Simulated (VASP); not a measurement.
All values below come from PBEsol GGA, VASP's PBE PAW potentials (set 64) (plane waves; VASP 6.6.1).

Gaps are without spin-orbit coupling.

| Item | Result |
|---|---|
| volume per atom | 18.74 Å³/atom |
| band gap (over mesh and band path) | 1.15 eV |
| smallest direct gap (over mesh and band path) | 1.15 eV |

Task: Which relaxed crystal gives these values?
A. BaHfO3, Pm-3m (221)
B. ZnSiP2, I-42d (122)
C. AlInN2, I-42d (122)
D. InSe, R3m (160)

Result: B, ZnSiP2, I-42d (122)
